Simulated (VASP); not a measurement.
These are PBE GGA, VASP's PBE PAW potentials (set 64) (plane waves; VASP 6.6.1) values and carry that method's errors.

Input for VASP

**INCAR**
```
ALGO = Normal
EDIFF = 1E-6
EDIFFG = -0.02
ENCUT = 500
GGA = PE
IBRION = 2
ISIF = 3
ISMEAR = 1
LASPH = .TRUE.
LCHARG = .FALSE.
LMAXMIX = 4
LREAL = .FALSE.
LWAVE = .FALSE.
NELM = 100
NSW = 60
PREC = Accurate
SIGMA = 0.1
SYSTEM = Cd3SrO4
```

File KPOINTS:
```
Regular mesh
0
gamma
  6 6 6
0 0 0
```

### POSCAR
```
Cd3SrO4
1
    4.8936984334    -0.0000000000     0.0000000000
    0.0000000000     4.8936984334     0.0000000000
   -0.0000000000    -0.0000000000     4.8936984334
Sr O Cd
1 4 3
Direct
  0.0000000000   0.0000000000   0.0000000000
  0.5000000000   0.5000000000   0.5000000000
  0.0000000000   0.0000000000   0.5000000000
  0.0000000000   0.5000000000   0.0000000000
  0.5000000000   0.0000000000   0.0000000000
  0.5000000000   0.5000000000   0.0000000000
  0.5000000000   0.0000000000   0.5000000000
  0.0000000000   0.5000000000   0.5000000000
```

POTCAR, in this order: Sr_sv O Cd (PBE.64 set). Program: vasp_std.

Output

### OSZICAR
```
       N       E                     dE             d eps       ncg     rms          rms(c)
DAV:   1     0.594304778694E+03    0.59430E+03   -0.37510E+04  1680   0.164E+03
DAV:   2     0.642450272912E+00   -0.59366E+03   -0.57514E+03  1842   0.426E+02
DAV:   3    -0.430501672228E+02   -0.43693E+02   -0.43289E+02  1938   0.118E+02
DAV:   4    -0.441711923288E+02   -0.11210E+01   -0.11189E+01  2516   0.161E+01
DAV:   5    -0.441839371942E+02   -0.12745E-01   -0.12739E-01  2040   0.141E+00    0.297E+01
DAV:   6    -0.354679424920E+02    0.87160E+01   -0.42786E+01  2344   0.656E+01    0.282E+01
DAV:   7    -0.353327584745E+02    0.13518E+00   -0.53572E+00  1878   0.144E+01    0.153E+01
DAV:   8    -0.351840763615E+02    0.14868E+00   -0.23252E+00  1888   0.739E+00    0.331E+00
DAV:   9    -0.350614716973E+02    0.12260E+00   -0.65668E-01  2480   0.414E+00    0.147E+00
DAV:  10    -0.350555968534E+02    0.58748E-02   -0.97674E-02  1764   0.159E+00    0.679E-01
DAV:  11    -0.350564798457E+02   -0.88299E-03   -0.13705E-02  1944   0.740E-01    0.199E-01
DAV:  12    -0.350562308529E+02    0.24899E-03   -0.26166E-03  2158   0.288E-01    0.856E-02
DAV:  13    -0.350562997852E+02   -0.68932E-04   -0.32910E-04  1808   0.967E-02    0.297E-02
DAV:  14    -0.350563111234E+02   -0.11338E-04   -0.10469E-04  2042   0.505E-02    0.186E-02
DAV:  15    -0.350563116603E+02   -0.53690E-06   -0.10006E-05  1808   0.171E-02    0.414E-03
DAV:  16    -0.350563120703E+02   -0.41004E-06   -0.15270E-06  1294   0.600E-03
   1 F= -.35056312E+02 E0= -.35056605E+02  d E =-.350563E+02
```

File OUTCAR:
```
------------------------ aborting loop because EDIFF is reached ----------------------------------------
  FORCE on cell =-STRESS in cart. coord.  units (eV):
  Direction    XX          YY          ZZ          XY          YZ          ZX
  --------------------------------------------------------------------------------------
  Total       -0.0362067     -0.0362067     -0.0362067     -0.0000000     -0.0000000      0.0000000
  in kB       -0.4949807     -0.4949807     -0.4949807     -0.0000000     -0.0000000      0.0000000
  external PRESSURE =      -0.4949807 kB  Pullay stress =       0.0000000 kB
  volume of cell :      117.20
      direct lattice vectors                 reciprocal lattice vectors
     4.893698433  0.000000000  0.000000000     0.204344427  0.000000000  0.000000000
     0.000000000  4.893698433  0.000000000     0.000000000  0.204344427  0.000000000
     0.000000000  0.000000000  4.893698433     0.000000000  0.000000000  0.204344427
 POSITION                                       TOTAL-FORCE (eV/Angst)
 -----------------------------------------------------------------------------------
      0.00000      0.00000      0.00000         0.000000      0.000000      0.000000
      2.44685      2.44685      2.44685         0.000000      0.000000      0.000000
      0.00000      0.00000      2.44685         0.000000      0.000000      0.000000
      0.00000      2.44685      0.00000         0.000000      0.000000      0.000000
      2.44685      0.00000      0.00000         0.000000      0.000000      0.000000
      2.44685      2.44685      0.00000         0.000000      0.000000      0.000000
      2.44685      0.00000      2.44685         0.000000      0.000000      0.000000
      0.00000      2.44685      2.44685         0.000000      0.000000      0.000000
 -----------------------------------------------------------------------------------
    total drift:                                0.000000      0.000000      0.000000
  FREE ENERGIE OF THE ION-ELECTRON SYSTEM (eV)
  ---------------------------------------------------
  free  energy   TOTEN  =       -35.0563120703 eV

  energy  without entropy=      -35.0571915049  energy(sigma->0) =      -35.05660522

 reached required accuracy - stopping structural energy minimisation
```
(Selected blocks of OUTCAR.)

File OUTCAR:
```
 val. band max:        1.4710339715   @ k =   0.5000   0.5000   0.5000

 cond. band min:       2.1108462373   @ k =   0.1667   0.0000   0.0000


 Fermi energy:         1.4947417798

 k-point     1 :       0.0000    0.0000    0.0000
  band No.  band energies     occupation
      1     -30.1131      2.00000
      2     -15.0393      2.00000
      3     -14.5482      2.00000
      4     -14.5202      2.00000
      5     -14.5202      2.00000
      6     -12.4650      2.00000
      7     -12.4650      2.00000
      8     -12.4650      2.00000
      9      -5.5259      2.00000
     10      -5.5259      2.00000
     11      -5.5259      2.00000
     12      -5.1367      2.00000
     13      -5.1367      2.00000
     14      -5.1367      2.00000
     15      -5.0074      2.00000
     16      -5.0074      2.00000
     17      -4.8778      2.00000
     18      -4.7971      2.00000
     19      -4.7971      2.00000
     20      -4.7971      2.00000
     21      -4.7170      2.00000
     22      -4.7170      2.00000
     23      -4.6058      2.00000
     24      -1.6933      2.00000
     25      -1.6933      2.00000
     26      -1.6933      2.00000
     27      -0.3413      2.00000
     28      -0.3413      2.00000
     29      -0.3413      2.00000
     30       0.2087      2.00000
     31       0.2087      2.00000
     32       0.2087      2.00000
     33       1.1178      2.00000
     34       1.1178      2.00000
     35       1.1178      2.00000
     36       1.1208      2.00000
     37       4.5222      0.00000
     38       4.5222      0.00000
     39       8.2526      0.00000
     40       8.2526      0.00000
     41       8.2526      0.00000
     42       9.7784      0.00000

 k-point     2 :       0.1667    0.0000    0.0000
  band No.  band energies     occupation
      1     -30.1119      2.00000
      2     -15.0339      2.00000
      3     -14.6901      2.00000
      4     -14.5400      2.00000
      5     -14.5017      2.00000
      6     -12.4646      2.00000
...
```

The structure was generated: Cd3SrO4 was put into an ordered model structure (Pm-3m), which need not be its known phase. It was relaxed first. The start is the result of an earlier pass. The band edges in the log don't bound a gap: band 36 is filled at Γ and empty at the next k-point, so it crosses the Fermi level, and PBE makes this cell a metal.
